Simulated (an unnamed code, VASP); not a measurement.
**TePtSe in two plane-wave programs**

Wanted: the spread between two codes on one cell, functional and k mesh. The cell is taken from a series of runs on this material, whose earlier steps may have relaxed, scaled, displaced or heated it; both programs get it as it stands.

Program: the unnamed code. Level of theory: plane waves, with VASP 6.6.1 beside it; PBEsol. Results are calculated unless marked as measured.

## Step 1: The structure

The cell holds 3 atoms: 1 Pt, 1 Se and 1 Te. Its edges and angles: a = 3.994 Å, b = 3.994 Å, c = 30.000 Å, α = 90.0°, β = 90.0°, γ = 120.0°. Vacuum lies along c.

## Step 2: unnamed code: zone-centre phonons, PBEsol

The unnamed code runs on its PAW soft_1 files.

Second derivatives magnify differences that forces hide, and they need a tight electronic threshold.

File input.yaml:

```yaml
crystal:
  lattice:
    - [3.9942083623, 0.0, 0.0]
    - [-1.9971041812, 3.4590859098, 0.0]
    - [0.0, 0.0, 30.0]
  atoms:
    - { symbol: Pt, position: [0.0, 0.0, 0.3333536718] }
    - { symbol: Se, position: [0.3333333333, 0.6666666667, 0.3733367841] }
    - { symbol: Te, position: [0.6666666667, 0.3333333333, 0.2899762107] }
  periodic: [true, true, false]
kpoints:
  mp_grid: { grid: [9, 9, 1] }
hamiltonian:
  xc: pbesol
  pseudopotentials: { kind: paw, paw: { folder: soft_1 }, xc_functional: pbe }
scf:
  occupations: { method: fixed }
output:
  eigenvalues: true
phonons:
  method: dfpt
```

Run with:

```bash
$ dft run input.yaml --threads 4 --pin off --max-ram 16384MiB --backend cpu --events-out ev --progress --plain --runs-dir out
```

Numbers of over 12 decimals in the logs are rounded to 6 here.

Output:

```text
Engine: dft, aarch64-unknown-linux-gnu
Pseudopotentials: kind: paw
Pseudopotential: Pt, paw, valence charge 18, recommended cutoff 420 eV (normal), soft_1/Pt.paw
Pseudopotential: Se, paw, valence charge 16, recommended cutoff 420 eV (normal), soft_1/Se.paw
Pseudopotential: Te, paw, valence charge 16, recommended cutoff 420 eV (normal), soft_1/Te.paw
Functional definition: PBEsol
  exchange = pbesol_x
  correlation = pbesol_c
Crystal: 3 atoms, lattice volume = 414.489 Å³
Basis set: ecut = 420 eV, 8177 PW (Γ), exchange–correlation on 54×54×432 points (8 copies of the dense FFT grid, shifted against one another)
Bands: 30, of which v1, the nominal top of the filled ones, is band 25 counted from 1 (24 counted from 0)
Symmetry: 6 space group operations
k-points: 25 of 81 (irreducible under 2 space group operations, time reversal used)
Non-local potential: Pt, projectors of the file, l = 0: 3, l = 1: 2, l = 2: 2, l = 3: 1
Non-local potential: Se, projectors of the file, l = 0: 2, l = 1: 2, l = 2: 3, l = 3: 1
Non-local potential: Te, projectors of the file, l = 0: 2, l = 1: 2, l = 2: 2, l = 3: 1
PAW form: soft (Blöchl's): semilocal exchange-correlation on the pseudo side does not see the compensation charge
PAW frozen core: Pt, regenerated for the run's functional, and the local potential with it (the file was generated under x = pbe(κ = 0.804, μ = 0.219515), c = pbe(β = 0.066725))
PAW frozen core: Se, regenerated for the run's functional, and the local potential with it (the file was generated under x = pbe(κ = 0.804, μ = 0.219515), c = pbe(β = 0.066725))
PAW frozen core: Te, regenerated for the run's functional, and the local potential with it (the file was generated under x = pbe(κ = 0.804, μ = 0.219515), c = pbe(β = 0.066725))
PAW one-centre angular grid: Pt, 590 points (default); XC on 64 Gauss nodes
PAW one-centre angular grid: Se, 590 points (default); XC on 64 Gauss nodes
PAW one-centre angular grid: Te, 590 points (default); XC on 64 Gauss nodes
Initial density: superposition of atomic densities (neutral atoms: chi_scale 0, normalization atom)
Initial wavefunctions: pseudopotential atomic-orbital guess
Functional: x = pbesol(κ = 0.804, μ = 0.123457), c = pbesol(β = 0.046)
SCF iter   1: F=—  HF=-24712.784758 eV  |F-HF|=—  |Δ(HF+E_count)|=         —  Δρ=2.81e-2  dr2=3.86e0  ethr=3.10e-3  ⟨swp⟩=7.0  Hψ=3293  notcnv=0  defer=74
preconditioner: auto → Resta (q_TF=auto, 1.918 Å⁻¹)  ε∞=2.0  [insulator: Δε(μ)=1.393 eV  Ē_g=8.744 eV  n_scr=48 (ndim 8)  ℏωp=8.6 eV  f_vac=0.786  ε∞_Penn≈2.0  vacuum switching on, ρ_ref=5.5e-3 e/Å³]
SCF iter   2: F=—  HF=-24712.710923 eV  |F-HF|=—  |Δ(HF+E_count)|=   7.38e-2  Δρ=1.93e-2  dr2=4.78e0  ethr=3.10e-3  ⟨swp⟩=4.2  Hψ=1996  notcnv=0  defer=75
SCF iter   3: F=—  HF=-24712.112149 eV  |F-HF|=—  |Δ(HF+E_count)|=   5.99e-1  Δρ=7.68e-3  dr2=6.25e-1  ethr=3.10e-3  ⟨swp⟩=4.1  Hψ=1509  notcnv=0  defer=75
SCF iter   4: F=—  HF=-24712.058245 eV  |F-HF|=—  |Δ(HF+E_count)|=   5.39e-2  Δρ=5.68e-3  dr2=1.44e-1  ethr=1.25e-3  ⟨swp⟩=3.8  Hψ=1264  notcnv=0  defer=75
SCF iter   5: F=—  HF=-24712.040635 eV  |F-HF|=—  |Δ(HF+E_count)|=   1.76e-2  Δρ=2.09e-3  dr2=3.53e-2  ethr=2.88e-4  ⟨swp⟩=2.4  Hψ=1091  notcnv=0  defer=75
SCF iter   6: F=—  HF=-24712.037415 eV  |F-HF|=—  |Δ(HF+E_count)|=   3.22e-3  Δρ=3.55e-4  dr2=5.57e-4  ethr=7.05e-5  ⟨swp⟩=3.4  Hψ=983  notcnv=0  defer=75
SCF iter   7: F=—  HF=-24712.037598 eV  |F-HF|=—  |Δ(HF+E_count)|=   1.82e-4  Δρ=1.16e-4  dr2=3.98e-5  ethr=1.11e-6  ⟨swp⟩=4.4  Hψ=1853  notcnv=0  defer=75
SCF iter   8: F=—  HF=-24712.037612 eV  |F-HF|=—  |Δ(HF+E_count)|=   1.40e-5  Δρ=4.32e-5  dr2=9.22e-6  ethr=7.97e-8  ⟨swp⟩=3.1  Hψ=1555  notcnv=0  defer=75
SCF iter   9: F=—  HF=-24712.037605 eV  |F-HF|=—  |Δ(HF+E_count)|=   6.85e-6  Δρ=1.48e-5  dr2=8.43e-7  ethr=1.84e-8  ⟨swp⟩=3.7  Hψ=1637  notcnv=0  defer=75
SCF iter  10: F=—  HF=-24712.037706 eV  |F-HF|=—  |Δ(HF+E_count)|=   1.02e-4  Δρ=4.07e-6  dr2=9.64e-8  ethr=1.69e-9  ⟨swp⟩=3.0  Hψ=1597  notcnv=0  defer=75
SCF iter  11: F=—  HF=-24712.037706 eV  |F-HF|=—  |Δ(HF+E_count)|=   4.39e-9  Δρ=9.00e-7  dr2=6.56e-9  ethr=1.93e-10  ⟨swp⟩=3.1  Hψ=1548  notcnv=0  defer=75
SCF iter  12: F=—  HF=-24712.037706 eV  |F-HF|=—  |Δ(HF+E_count)|=   2.93e-9  Δρ=7.31e-7  dr2=6.76e-9  ethr=1.31e-11  ⟨swp⟩=3.5  Hψ=1388  notcnv=0  defer=75
SCF iter  13: F=—  HF=-24712.037706 eV  |F-HF|=—  |Δ(HF+E_count)|=  3.38e-10  Δρ=1.77e-7  dr2=7.76e-10  ethr=1.31e-11  ⟨swp⟩=2.5  Hψ=941  notcnv=0  defer=75
SCF iter  14: F=-24712.037706 eV  HF=-24712.037706 eV  |F-HF|=4.37e-11  |Δ(HF+E_count)|=  2.07e-10  Δρ=5.20e-8  dr2=3.00e-11  ethr=1.00e-12  ⟨swp⟩=28.4  Hψ=8207  notcnv=0
SCF 1 converged in 14 iterations: F = -24712.037706 eV  dr2 = 3.00e-11
  greatest PAW one-centre occupation: 1.000 electrons in one spin orbital (limit 2), on the Pt atom at site 0 (counted from 0), in its partial waves of l = 0
DFPT response loops at Γ: preconditioner auto → none (the input reference at scf.mixing.eps_inf says where Resta's filter doesn't serve); β = 0.50; Broyden in place of MSR1
SCF converged after 14 iterations
Free energy (F): -24712.037706 eV
Harris-Foulkes:  -24712.037706 eV  (|F-HF|=4.37e-11)
Internal energy: -24712.037706 eV  (E = F + TS)
E sigma→0 (E₀):  -24712.037706 eV
Fermi energy:    -5.252706 eV
--- Per-component energies (eV) ---
  E_band       = -1725.450593
  E_kinetic    = 877.749209
  E_local      = -108069.406468  (includes V_loc(G=0)·N_el)
  E_nonlocal   = -77.488405
  E_hartree    = 53455.816369
  E_xc         = -435.863252
  E_vxc        = -461.452302  (∫ρ·V_xc dr)
  E_paw        = -16026.121852  (= ΣΔE_a)
  E_vpaw       = -906.486060  (= ΣTr[D̂ρ^β])
  E_aug_tail   = 0.000828  (compensation charges beyond the density's cutoff)
  E_ewald      = 45561.605571
  E_core_change = 1.670294  (= ΣΔE_core)
  E_smearing   = -0.000000  (= −TS)
  E_closure    = -0.000000  (closes the sum)
  Σ components = -24712.037706   (vs F -24712.037706, Δ=0.00e0)
--- Band table (eV; the first three rows and the last of 25) ---
  k-point 0: bands = [... 21 lower, -6.7414, -5.7584, -5.5635, -5.5635, -2.7796, -2.7796, -1.4951 (-1.4952°), -0.5130, ... 1 higher]
  k-point 1: bands = [... 21 lower, -7.1089, -5.7713, -5.6480, -5.5204, -3.5217, -2.9440, -1.0734 (-1.0737°), -0.1894, ... 1 higher]
  k-point 2: bands = [... 21 lower, -7.6597, -6.1788, -6.0269, -5.2527, -4.3964, -3.0994, -0.7004 (-0.7004°), -0.3474, ... 1 higher]
  k-point 24: bands = [... 21 lower, -8.0250, -7.0874, -6.9412, -5.7343, -4.0841, -3.5885, -0.2935 (-0.2935°), 0.6549, ... 1 higher]
  ° read free of the cell's end (the report's vacuum.weakly_bound_levels)
--- Phonons (Γ-DFPT): 6 representative perturbations + reference, on 25 of 81 k-points (Σ response iterations 28) ---
  k mesh reduced under 2 symmetry operations, with k and −k counted as one. Each operation leaves every solved perturbation unchanged. A smaller set is not used because it would not reduce the number of displacements times k-points to solve
  ASR residual: 7.876e-5 → 0.000e0 eV/Å²; symmetrization residual: 1.123e-4 eV/Å²
  ASR residual per site (eV/Å²): 7.88e-5 2.70e-5 3.29e-5
  Γ frequencies (cm⁻¹): 0.00 0.00 0.00 146.17 146.17 165.67 175.36 175.36 198.87
  non-analytic LO–TO correction: not included (Born effective charges unavailable; polar crystals: no LO–TO splitting at Γ)
```

Elapsed: 98 s, on 4 threads of Arm Neoverse V1, shared host; peak memory 1.5 GiB.

Reading the cycles: dr2 is the Hartree energy of the density residual (eV), the measure of convergence; HF is the Harris–Foulkes estimate of the energy, which meets the free energy F at convergence.

[end of part 1 of 2]

[Lines on the potential files, build, host, timing and source positions are cut from VASP's logs without a mark.]

[Logs are printed without paths, hosts, clocks, repeated set-up lines and the standing remarks that a program may print on its own settings, such as how far it seeks lower states.]

[Hosts, paths, dates, database ids (printed as entryN), source tags and the programs' standing remarks are cut or masked in the printed files.]

[VASP runs that did not converge can be left out without a line of their own.]
